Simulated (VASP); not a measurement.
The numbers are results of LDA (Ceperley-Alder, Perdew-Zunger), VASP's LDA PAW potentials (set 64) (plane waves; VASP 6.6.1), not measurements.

The input files of a VASP run:

### KPOINTS
```
kpoints
0
gamma
 8 8 5
0 0 0
```

INCAR:
```
SYSTEM = MnSb
PREC = Accurate
ENCUT = 400
EDIFF = 1E-6
NELM = 100
ALGO = Normal
LREAL = .FALSE.
LASPH = .TRUE.
ISMEAR = 1
SIGMA = 0.1
LMAXMIX = 4
ISPIN = 2
MAGMOM = 3.6 3.6 0.0 0.0
LORBIT = 10
LWAVE = .FALSE.
LCHARG = .FALSE.
IBRION = 2
ISIF = 3
NSW = 60
EDIFFG = -0.02
```

### POSCAR
```
MnSb
1.0
  1.9401972311  -3.3605202481   0.0000000000
  1.9401972311   3.3605202481   0.0000000000
  0.0000000000   0.0000000000   5.2623110167
Mn Sb
2 2
Cartesian
  0.0000000000   0.0000000000   2.6311555084
  0.0000000000   0.0000000000   0.0000000000
  1.9401972311   1.1201756564   1.3155777542
  1.9401972311  -1.1201756564   3.9467332625
```

POTCAR, in this order: Mn_pv Sb (LDA.64 set). Program: vasp_std.

Q: What will the output report for the number of irreducible k-points (NKPTS), number of bands (NBANDS), largest plane-wave count, number of space-group operations, FFT grid (NGX, NGY, NGZ)?

A: 
- number of irreducible k-points (NKPTS): 30
- number of bands (NBANDS): 26
- largest plane-wave count: 1264
- number of space-group operations: 24
- FFT grid (NGX, NGY, NGZ): 28 × 28 × 36

The compound is MnSb in the NiAs type structure. This run relaxes it. Symmetry was kept, so distortions that lower it aren't found. The start is the result of an earlier pass.
